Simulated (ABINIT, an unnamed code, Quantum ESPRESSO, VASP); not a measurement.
# Code comparison for NbAs (I4_1md, 4 atoms in the cell)

Self-consistent single point.

```
NbAs
1.0
   -1.73327     1.73327     5.90503
    1.73327    -1.73327     5.90503
    1.73327     1.73327    -5.90503
Nb As
2 2
Direct
  0.74972   0.74972   0.00000
  0.49972   0.99972   0.50000
  0.16728   0.16728   0.00000
  0.91728   0.41728   0.50000
```

All programs got the same cell, k-point mesh and kind of occupations (in the unnamed code's words: kpoints.mp_grid.grid = 8 8 8; scf.occupations.method = fermi_dirac; scf.occupations.width = 0.05 eV); potentials, basis and cutoffs are each program's usual ones.

```csv
code,model,pressure (GPa),largest force (eV/Å),cutoff
VASP,"PBE, VASP's PBE PAW potentials (set 64)",-0.41,0.038,300 eV
ABINIT,"PBE, norm-conserving pseudopotentials (PseudoDojo nc-sr-05 PBE standard)",0.15,0.036,42 Ha
unnamed code,"PBE, default PAW files",-0.01,0.037,420 eV
Quantum ESPRESSO,"PBE, GBRV 1.5 ultrasoft (PBE) pseudopotentials",0.44,0.035,40 Ry
```

The spread over the programs that give each value: pressure within 0.85 GPa; largest force within 0.003 eV/Å.

The starting cell comes from a database of computed structures (which also holds hypothetical and non-ambient phases and stackings), without a prior relaxation at this level. On the unnamed code's run: Spin polarisation is off.

Question: Why do the programs differ, and what cannot be compared?

Answer: Differences of this kind can come from the potentials, where these differ, and from what each basis and cutoff leave unconverged. The valence holds different numbers of electrons (VASP 36, ABINIT 56, the unnamed code 56, Quantum ESPRESSO 36). The zero of total energies and Fermi levels follows the potentials and each program's conventions, so they are not compared here. The unnamed code's pressure is given at a fixed set of plane waves, as the other plane-wave codes print theirs. The forces point along z in all four programs and agree closely.

VASP's run is marked for a possible Pulay error in its stress at this cutoff; no cutoff test was made.

Left out of this page: GPAW, Elk and FLEUR (not drawn, or without a comparable value); SIESTA (unsound by tests on forces, stress, charge or solver warnings).

Keys are those of the unnamed code.
